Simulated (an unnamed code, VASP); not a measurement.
**Cross-check of Ti2NO2 (Ti2NO2 MXene monolayer) between VASP and the unnamed code**

Aim: how closely do two programs agree when they are given the same cell, functional and k mesh? Of the first pair: The structure shown is the start of the unnamed-code relaxation below; VASP solves that cell, so the two are compared at the walk's first step.

Program: the unnamed code. Level of theory: plane waves, with VASP 6.6.1 beside it; PBE with D4. Results are calculated unless marked as measured.

## Step 1: Starting point

The cell holds 5 atoms: 2 O, 2 Ti and 1 N. Cell: a = 3.029 Å, b = 3.029 Å, c = 40.416 Å, α = 90.0°, β = 90.0°, γ = 120.0°. Vacuum lies along c.

## Step 2: unnamed code: relaxation, PBE with D4

The unnamed code runs on its default PAW (the set named soft_2) files.

The two programs are compared at the cell with which this relaxation starts, whose forces are those of its first step.

File input.yaml:

```yaml
crystal:
  lattice:
    - [3.02874, 0.0, 0.0]
    - [-1.51437, 2.6229657815, 0.0]
    - [0.0, 0.0, 40.4158413354]
  atoms:
    - { symbol: O, position: [0.3333333333, 0.6666666667, 0.4416585035] }
    - { symbol: Ti, position: [0.6666666667, 0.3333333333, 0.4704308986], spin: 1.0 }
    - { symbol: "N", position: [0.0, 0.0, 0.5] }
    - { symbol: Ti, position: [0.3333333333, 0.6666666667, 0.5295691014], spin: 1.0 }
    - { symbol: O, position: [0.6666666667, 0.3333333333, 0.5583414965] }
  periodic: [true, true, false]
magnetization:
  spin_polarized: true
kpoints:
  mp_grid: { grid: [12, 12, 1] }
hamiltonian:
  xc: pbe
  dispersion: d4
scf:
  occupations: { method: fermi_dirac, width: 0.05 }
  convergence: { dr2_threshold: 1.0e-09 }
relax:
  f_tol: 0.004
  max_steps: 90
  cell: {}
output:
  write_potential: true
  write_density: true
  volumetric_format: npy
```

Launch:

```bash
> dft run input.yaml --threads 4 --pin off --max-ram 6144MiB --backend cpu --events-out ev --progress --plain --runs-dir out
```

Numbers of over 12 decimals in the logs are rounded to 6 here.

The program printed:

```text
Warning: relax.cell: scf.convergence.dr2_threshold = 1e-9 eV is looser than the 2.3088717565e-10 eV advised for a relaxation that steers and ends on the stress (1e-10 eV for each atom of the cell: 5, times the square of relax.cell.stress_2d_tol = 0.05 N/m over 14.7 Å (the atoms' height at the walk's start and 5 Å past either face), 3.398e-2 GPa, over a crystal's default 0.05). What an SCF threshold leaves in a stress goes as its square root, and in the free energy as the threshold itself, and one threshold admits the most on a small cell: [figures from the program's tests cut] Set scf.convergence.dr2_threshold to 2.3088717565e-10 eV or tighter. [rest of the remark cut]
Engine: dft, x86_64-unknown-linux-gnu
Pseudopotentials: kind: paw
Pseudopotential: O, paw, valence charge 6, recommended cutoff 420 eV (normal), O.paw
Pseudopotential: Ti, paw, valence charge 12, recommended cutoff 420 eV (normal), Ti.paw
Pseudopotential: N, paw, valence charge 5, recommended cutoff 420 eV (normal), N.paw
Functional definition: PBE
  parameter kappa = 0.804
  parameter beta = 0.066725
  exchange = pbe_x(kappa = kappa, mu = beta*pi^2/3)
  correlation = pbe_c(beta = beta)
Crystal: 5 atoms, lattice volume = 321.075 Å³
Basis set: ecut = 420 eV, 6207 PW (Γ), exchange–correlation on 48×48×576 points (8 copies of the dense FFT grid, shifted against one another)
Bands: 27, of which v1, the nominal top of the filled ones, is band 21 counted from 1 (20 counted from 0)
Symmetry: 12 space group operations
Space group: P-3m1 (ITA 164), of the structure as read, at distance tolerance 6.8e-5 Å
Magnetic group: BNS 164.85 (UNI 1315), of the structure as read, at distance tolerance 6.8e-5 Å
k-points: 19 of 144
Non-local potential: O, projectors of the file, l = 0: 2, l = 1: 2, l = 2: 1
Non-local potential: Ti, projectors of the file, l = 0: 3, l = 1: 2, l = 2: 3, l = 3: 1
Non-local potential: N, projectors of the file, l = 0: 2, l = 1: 2, l = 2: 1
PAW form: soft (Blöchl's): semilocal exchange-correlation on the pseudo side does not see the compensation charge
PAW one-centre angular grid: O, 110 points (default); XC on 64 Gauss nodes
PAW one-centre angular grid: Ti, 590 points (default); XC on 64 Gauss nodes
PAW one-centre angular grid: N, 110 points (default); XC on 64 Gauss nodes
Initial density: superposition of atomic densities (neutral atoms: chi_scale 0, normalization atom)
Starting moments: Σ|m| = 2 μB on 2 of 5 sites
Initial wavefunctions: pseudopotential atomic-orbital guess
Functional: x = pbe(κ = 0.804, μ = 0.219515), c = pbe(β = 0.066725)
SCF iter   1: F=—  HF=-6531.017619 eV  |F-HF|=—  |Δ(HF+E_count)|=         —  Δρ=4.73e-2 (↑4.73e-2 ↓3.67e-2)  dr2=2.55e1  dr2_m=4.85e-1  M=0.646 μB ∫|m|=0.825 μB  β_m=0.30  ethr=3.10e-3  ⟨swp⟩=13.7  Hψ=7073  notcnv=0
Mixer restart at iter 1: flushing history
preconditioner: auto → LDOS  [metal: Δε(μ)=0.009 eV  Ē_g=10.889 eV  σ=0.050 eV  W_gap=0.04  n_scr=24 (ndim 8)  ℏωp=10.4 eV  f_vac=0.800  D(μ)=1.71/eV (n_scr^D=12)]
spin=Collinear: LDOS preconditioning applied to the charge; magnetization (m = ρ↑ − ρ↓) channel mixes plain (no charge-response kernel on spin).
SCF iter   2: F=—  HF=-6526.398223 eV  |F-HF|=—  |Δ(HF+E_count)|=    4.62e0  Δρ=2.40e-2 (↑2.40e-2 ↓1.62e-2)  dr2=6.02e0  dr2_m=2.28e-1  M=0.590 μB ∫|m|=0.805 μB  β_m=0.42  ethr=3.10e-3  ⟨swp⟩=5.6  Hψ=3384  notcnv=0  defer=37
SCF iter   3: F=—  HF=-6525.174087 eV  |F-HF|=—  |Δ(HF+E_count)|=    1.22e0  Δρ=6.82e-3 (↑6.82e-3 ↓6.72e-3)  dr2=1.32e-1  dr2_m=5.22e-2  M=0.468 μB ∫|m|=0.667 μB  β_m=0.52  ethr=3.10e-3  ⟨swp⟩=4.9  Hψ=3002  notcnv=0  defer=36
SCF iter   4: F=—  HF=-6525.331067 eV  |F-HF|=—  |Δ(HF+E_count)|=         —  Δρ=5.89e-3 (↑5.89e-3 ↓4.32e-3)  dr2=3.62e-2  dr2_m=6.72e-2  M=0.151 μB ∫|m|=0.267 μB  β_m=0.52  ethr=3.23e-4  ⟨swp⟩=4.9  Hψ=2592  notcnv=0  defer=25
SCF iter   5: F=—  HF=-6525.324651 eV  |F-HF|=—  |Δ(HF+E_count)|=   6.42e-3  Δρ=2.62e-3 (↑2.62e-3 ↓2.40e-3)  dr2=3.56e-3  dr2_m=1.77e-2  M=0.101 μB ∫|m|=0.179 μB  β_m=0.76  ethr=8.83e-5  ⟨swp⟩=3.2  Hψ=2061  notcnv=0  defer=25
SCF iter   6: F=—  HF=-6525.326705 eV  |F-HF|=—  |Δ(HF+E_count)|=   2.05e-3  Δρ=8.56e-4 (↑3.13e-4 ↓8.56e-4)  dr2=2.41e-3  dr2_m=7.34e-4  M=0.029 μB ∫|m|=0.054 μB  β_m=0.75  ethr=8.67e-6  ⟨swp⟩=3.3  Hψ=2616  notcnv=0  defer=25
[...]
iter 1 solved again at ethr=2.48e-7 eV; its pass at ethr=3.10e-3 eV (dr2=1.02e-4 eV) is discarded
SCF iter   1: F=—  HF=-6526.207586 eV  |F-HF|=—  |Δ(HF+E_count)|=         —  Δρ=1.43e-6 (↑1.43e-6 ↓1.40e-6)  dr2=7.50e-9  dr2_m=1.17e-11  M=0.000 μB ∫|m|=0.000 μB  β_m=0.65  ethr=2.48e-7  ⟨swp⟩=7.1  Hψ=12464  notcnv=0
eigensolver tolerance schedule: the retry pair's looser diagonalisation over-reported the residual by 13576.93 of it (diagonalisation noise at an unbounded share of the residual, at the tolerance the schedule requests for it); recorded, not acted on — ethr = c·dr2/N_el stays at c = 1.0e-1
preconditioner: auto → LDOS  [metal: Δε(μ)=0.041 eV  Ē_g=9.433 eV  σ=0.050 eV  W_gap=0.20  n_scr=22 (ndim 8)  ℏωp=10.5 eV  f_vac=0.817  D(μ)=3.07/eV (n_scr^D=16)]
spin=Collinear: LDOS preconditioning applied to the charge; magnetization (m = ρ↑ − ρ↓) channel mixes plain (no charge-response kernel on spin).
SCF iter   2: F=—  HF=-6526.207698 eV  |F-HF|=—  |Δ(HF+E_count)|=   1.12e-4  Δρ=8.07e-7 (↑7.72e-7 ↓8.07e-7)  dr2=5.00e-9  dr2_m=4.93e-12  M=0.000 μB ∫|m|=0.000 μB  β_m=0.41  ethr=1.83e-11  ⟨swp⟩=6.4  Hψ=4240  notcnv=0
SCF iter   3: F=—  HF=-6526.207698 eV  |F-HF|=—  |Δ(HF+E_count)|=   1.78e-9  Δρ=4.88e-7 (↑4.68e-7 ↓4.88e-7)  dr2=9.33e-10  dr2_m=5.89e-12  M=0.000 μB ∫|m|=0.000 μB  β_m=0.71  ethr=1.22e-11  ⟨swp⟩=2.5  Hψ=1468  notcnv=0
SCF iter   4: F=-6526.207698 eV  HF=-6526.207698 eV  |F-HF|=8.75e-10  |Δ(HF+E_count)|=  3.05e-10  Δρ=1.49e-7 (↑1.49e-7 ↓1.41e-7)  dr2=2.08e-10  dr2_m=5.20e-13  M=0.000 μB ∫|m|=0.000 μB  ethr=2.28e-12  ⟨swp⟩=13.0  Hψ=8937  notcnv=0
the starting moments were not kept: the SCF closed with an absolute magnetisation of 4.1e-6 μB, where they sum to 2 μB in size (2 sites). That is at most 0.1 of that sum. Measured as dr2_m measures the in/out step, that magnetisation stands 3.5e-12 eV from none, at or under the dr2_threshold of 1.0e-9 eV: it is no larger than a step whose dr2_m would equal this threshold.
SCF 9 converged in 4 iterations: F = -6526.207698 eV  dr2 = 2.08e-10
relax step   9: F+E_penalty+E_count = -6526.20769814 eV  Δ(F+E_penalty+E_count) = +1.592e-4 eV  max|allowed force component| = 1.381e-3 eV/Å  Δτ_max = 0.0000 Å  P = -0.033 N/m  Ω = 311.184 Å³  fix = [c, alpha, beta]  reactions: c -0.000 N/m  stress off target by 3.35e-2 N/m on what of the cell is left free  SCF on the basis re-selected at this cell (its energy is not comparable with the rows above)  (4 SCF iters)
basis re-selected at this cell: Δ(F+E_penalty+E_count) = +1.592e-4 eV, ΔP = -0.002 N/m vs the last step (what re-selecting the basis moved, of the pressure what is left beyond the Pulay correction that the steps carried, after the strain that the cell walked since its last selection, with what the two solves' SCF thresholds leave and, on support functions, any second-order correction that the steps lacked; it is no m [...]
WARN: The output density's exchange-correlation potential varies sharply where the density is thin. Do not read a vacuum level from v_tot or v_xc, or from such a field of the output density. On a cell that repeats whose density bears no net charge and no dipole along the vacuum's axis use v_es (v_loc + v_h of the components); under efield.dipole_correction with no amplitude use v_es + v_field, which holds any externa [...]
SCF converged after 4 iterations
Magnetization: 0.0000 μB (20.5000 up, 20.5000 down)
Absolute magnetization: 0.0000 μB (∫|ρ↑−ρ↓|, with the PAW one-centre terms)
Spin contamination: 0.0000 ħ² per cell (⟨S²⟩ above its minimum at these occupations)
Per-site moments (μB) at R_I (Å): [(6.771736564181383e-8, 0.809666), (1.1450162857731653e-6, 0.809666), (-2.8142906584889546e-7, 0.879942), (1.1450162857834849e-6, 0.809666), (6.7717365602833e-8, 0.809666)]
Free energy (F): -6526.207698 eV
Harris-Foulkes:  -6526.207698 eV  (|F-HF|=8.75e-10)
Internal energy: -6526.182140 eV  (E = F + TS)
E sigma→0 (E₀):  -6526.194919 eV
Entropy (-TS):   -0.025558 eV (-5.112 meV/atom)
Fermi energy:    -5.727992 eV
--- Per-component energies (eV) ---
  E_band       = -1075.829556
  E_kinetic    = 1029.630520
  E_local      = -165623.725909  (includes V_loc(G=0)·N_el)
  E_nonlocal   = 150.416683
  E_hartree    = 82153.938086
  E_xc         = -406.006371
  E_vxc        = -513.208537  (∫ρ·V_xc dr)
  E_paw        = -2535.143631  (= ΣΔE_a)
  E_vpaw       = -426.824715  (= ΣTr[D̂ρ^β])
  E_aug_tail   = 0.005282  (compensation charges beyond the density's cutoff)
  E_ewald      = 78705.649688
  E_disp       = -0.946489  (pairwise vdW)
  E_smearing   = -0.025558  (= −TS)
  E_closure    = -0.000000  (closes the sum)
  Σ components = -6526.207698   (vs F -6526.207698, Δ=0.00e0)
--- Forces (eV/Å), atoms counted from 1 ---
  atom   1  O      0.00000000    -0.00000000     0.00138081
  atom   2  Ti     0.00000000    -0.00000000    -0.00000564
  atom   3  N      0.00000000     0.00000000     0.00000000
  atom   4  Ti     0.00000000     0.00000000     0.00000564
  atom   5  O      0.00000000     0.00000000    -0.00138081
  max |Σ_I F_I| component: 3.70e-17 eV/Å
--- 2D stress c σ (N/m, compression-positive) ---
       -0.033493      -0.000000      -0.000000
       -0.000000      -0.033493      -0.000000
       -0.000000      -0.000000      -0.000000
  P = ½ c Tr σ = -0.0335 N/m
--- Band table (eV; the first three rows and the last of 38) ---
  k-point 0 ↑: bands = [... 17 lower, -8.5303, -8.0145, -8.0145, -5.7069, -5.7069, -4.9426, -4.7547, -4.7547, ... 2 higher]
  k-point 1 ↑: bands = [... 17 lower, -8.5401, -8.3490, -8.2572, -5.6162, -5.4497, -5.1015, -4.7378, -4.4735, ... 2 higher]
  k-point 2 ↑: bands = [... 17 lower, -9.5690, -8.7175, -8.2516, -5.7665, -5.0594, -4.8673, -4.5409, -4.1879, ... 2 higher]
  k-point 18 ↓: bands = [... 17 lower, -10.1565, -9.5413, -9.5413, -5.1488, -4.7386, -4.7386, -3.9262, -3.7797, ... 2 higher]
  the weakly bound empty levels are not read free of the cell's end (no_gap_told)
--- Relaxed structure (7 steps of the walk, 7 accepted, 2 SCFs on fresh bases) ---
  F+E_penalty+E_count = -6526.20769814 eV   max|allowed force component| = 1.381e-3 eV/Å   (the final SCF, on the basis selected at the relaxed cell)
  cell:  # Å, volume = 311.1844 Å³
    - [2.981726, 0, 0]
    - [-1.490863, 2.582251, 0]
    - [0, 0, 40.4158413354]
  atoms:
    - { symbol: O, position: [0.333333, 0.666667, 0.445500] }
    - { symbol: Ti, position: [0.666667, 0.333333, 0.468831] }
    - { symbol: N, position: [0, 0, 0.500000] }
    - { symbol: Ti, position: [0.333333, 0.666667, 0.531169] }
    - { symbol: O, position: [0.666667, 0.333333, 0.554500] }
```

Run time: 55 s. Hardware: 4 threads of Intel Xeon Platinum 8488C (Sapphire Rapids), shared host; peak memory 0.93 GiB.

[end of part 1 of 2]

[Lines on the potential files, build, host, timing and source positions are cut from VASP's logs without a mark.]

[Logs are printed without paths, hosts, clocks, repeated set-up lines and the standing remarks that a program may print on its own settings, such as how far it seeks lower states.]

[Hosts, paths, dates, database ids (printed as entryN), source tags and the programs' standing remarks are cut or masked in the printed files.]

[VASP runs that did not converge can be left out without a line of their own.]
